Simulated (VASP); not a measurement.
# Si (P6_3/mmc) in VASP: further runs, part 2 of 2

VASP 6.6.1.

### 5 Relaxation of cell and atoms, PBE, target pressure 55 GPa, at which the enthalpy is minimised

This run uses another cell than the first one, of 10.42 Å³/atom, 0.988 times its volume.

INCAR reads:

```
SYSTEM = Si
PREC = Accurate
ENCUT = 600
EDIFF = 1E-6
ISMEAR = -1
SIGMA = 0.1
LREAL = .False.
LASPH = .True.
NELM = 80
ALGO = Normal
ISIF = 3
LWAVE = .False.
LCHARG = .False.
GGA = PE
IBRION = 2
NSW = 60
EDIFFG = -0.005
PSTRESS = 550.0
```

KPOINTS reads:

```
Automatic mesh
0
Gamma
  17 17 9
  0 0 0
```

POSCAR reads:

```
Si
1.0
    2.4580144054      0.0000000000      0.0000000000
   -1.2290072027      2.1287029180      0.0000000000
    0.0000000000      0.0000000000      3.9819833368
Si
2
Direct
    0.3333333333      0.6666666667      0.2500000000
    0.6666666667      0.3333333333      0.7500000000
```

Potentials or basis: VASP PAW PBE potentials, release 64 (Si).

The run is started by

```sh
$ cat potpaw_PBE.64/Si/POTCAR > POTCAR
$ mpirun -np 1 vasp_std > vasp.out
```

OUTCAR:

```text
SYSTEM = Si
   PREC = Accurate
   ENCUT = 600
   EDIFF = 1E-6
   ISMEAR = -1
   LREAL = .False.
   LASPH = .True.
   NELM = 80
   ISIF = 3
   GGA = PE
   IBRION = 2
   NSW = 60
   EDIFFG = -0.005
   PSTRESS = 550.0

 ion  position               nearest neighbor table
   1  0.333  0.667  0.250-   2 2.44   2 2.44   2 2.44   2 2.44   2 2.44   2 2.44
   2  0.667  0.333  0.750-   1 2.44   1 2.44   1 2.44   1 2.44   1 2.44   1 2.44

  LATTYP: Found a hexagonal cell.
 ALAT       =     2.4580144054
 C/A-ratio  =     1.6200000000

  Lattice vectors:

 A1 = (   2.4580144054,   0.0000000000,   0.0000000000)
 A2 = (  -1.2290072027,   2.1287029180,   0.0000000000)
 A3 = (   0.0000000000,   0.0000000000,   3.9819833368)

[... 485 lines left out ...]
  ext. energy  EPLUGINS =         0.00000000
  ---------------------------------------------------
  free energy    TOTEN  =        -8.87135718 eV

  energy without entropy =       -8.85106355  energy(sigma->0) =       -8.86121037

 E-fermi :  14.8663     XC(G=0): -12.5260

 val. band max:       14.8485274525   @ k =   0.3529   0.1765   0.4444
 cond. band min:      14.8752804298   @ k =   0.3529   0.0588   0.2222
 fundamental gap:      0.0267529773
 Fermi energy:        14.8663189244

 k-point     1 :       0.0000    0.0000    0.0000
  band No.  band energies     occupation
      1      -2.7994      2.00000
      2       5.6113      2.00000
      3       5.9423      2.00000
      4      26.0906      0.00000
      5      26.0906      0.00000
      6      26.5156      0.00000
      7      26.5156      0.00000
      8      27.2582      0.00000
[... 243 lines left out ...]
 k-point    24 :       0.1765    0.1765    0.0000
  band No.  band energies     occupation
      1       0.1969      2.00000
      2       8.4226      2.00000
      3       8.7128      2.00000
      4      14.6661      1.76208
      5      15.0363      0.30887
      6      21.8432      0.00000
      7      22.4556      0.00000
      8      23.5670      0.00000

 [... further k-points ...]
[... 5 lines left out ...]
  --------------------------------------------------------------------------------------
  -------------------------------------------------------------------------------------
  Total        7.2321641      7.2321641      7.2314905     -0.0000000     -0.0000000      0.0000000
  in kB      550.1736349    550.1736349    550.1223926     -0.0000000     -0.0000000      0.0000000
  external PRESSURE =       0.1565541 kB  Pullay stress =     550.0000000 kB
[... 21 lines left out ...]
  energy  without entropy=       -8.8510635537  energy(sigma->0) =       -8.86121037

  enthalpy is  TOTEN    =        -1.6414755238 eV   P V=        7.2298816538

 reached required accuracy - stopping structural energy minimisation
```

CONTCAR:

```text
Si
   1.00000000000000
     2.4454433015079249   -0.0000000000000000   -0.0000000000000000
    -1.2227216507539624    2.1178160227535785   -0.0000000000000000
     0.0000000000000000    0.0000000000000000    4.0666168287857420
  Si
     2
Direct
     0.3333333332999970    0.6666666667000030    0.2500000000000000
     0.6666666667000030    0.3333333332999970    0.7500000000000000

  0.00000000E+00  0.00000000E+00  0.00000000E+00
  0.00000000E+00  0.00000000E+00  0.00000000E+00
```

Wall time 51 s (1 thread of AMD EPYC 9R45 (Zen 5), shared host); peak memory 0.12 GiB.

What came out:

```
Free energy                                            : -8.8714 eV
Relaxed volume                                         : 10.53 Å³/atom
Relaxed cell                                           : a = 2.445 Å, b = 2.445 Å, c = 4.067 Å, α = 90.00°, β = 90.00°, γ = 120.00°
Space group after relaxing (to 0.05 Å)                 : P6_3/mmc (No. 194)
Energy change on relaxing (the enthalpy is what falls) : -44.2 meV/atom
Ionic steps                                            : 9
Pressure after relaxing                                : 55.0 GPa
Band gap on the k mesh                                 : zero (band 4 reaches 26.09 eV, above the bottom of band 5 at 11.23 eV)
```

The path:
| step | energy change (eV) | largest force (eV/Å) | pressure (GPa) | volume (Å³) |
| --- | --- | --- | --- | --- |
| 1 | 0.0000 | 0.0000 | 58.69 | 20.84 |
| 2 | -0.2495 | 0.0000 | 48.08 | 21.56 |
| 3 | -0.1280 | 0.0000 | 53.36 | 21.18 |
| 4 | -0.0640 | 0.0000 | 56.05 | 20.99 |
| 5 | -0.0775 | 0.0000 | 55.49 | 21.03 |
| 6 | -0.0965 | 0.0000 | 54.68 | 21.08 |
| 7 | -0.0909 | 0.0000 | 54.91 | 21.07 |
| 8 | -0.0906 | 0.0000 | 54.92 | 21.07 |
| 9 | -0.0884 | 0.0000 | 55.02 | 21.06 |

Final structure:
```xyz
2
Lattice="2.4454 0.0000 0.0000 -1.2227 2.1178 0.0000 0.0000 0.0000 4.0666" Properties=species:S:1:pos:R:3 pbc="T T T"
Si    0.0000    1.4119    1.0167
Si    1.2227    0.7059    3.0500
```

Levels at points of the mesh, in eV from the Fermi level:
```
           k point  band 2  band 3  band 4  band 5  band 6  band 7
(0.00, 0.00, 0.00)   -9.26   -8.92   11.22   11.22   11.65   11.65
```

Caveat: the cell is relaxed towards a set pressure, so the enthalpy falls and the energy may rise.

### 6 The runs side by side

```tsv
task	cell	k mesh	cutoff (eV)	gap on the mesh (eV)	pressure (GPa)
single point	a = 2.447, b = 2.447, c = 4.067 Å, angles 90.0, 90.0, 120.0°, 2 atoms	17 × 17 × 9	520	none	54.7
single point	a = 3.749, b = 3.749, c = 4.298 Å, angles 90.0, 90.0, 120.0°, 4 atoms	12 × 12 × 4	520	none	54.8
relaxation of cell and atoms	relaxed to 55 GPa from a = 2.458, b = 2.458, c = 3.982 Å, angles 90.0, 90.0, 120.0°, 2 atoms	17 × 17 × 9	600	none	55.0
```

Alike in all rows: level PBE; potentials or basis VASP PAW PBE potentials, release 64 (Si); no spin polarisation; smearing fermi-dirac 0.1 eV.

Caveats: some runs use coarse meshes; the cell is relaxed towards a set pressure, so the enthalpy falls and the energy may rise (some runs).

Total energies depend on the potentials used, so only differences within one code and one set of settings carry meaning.
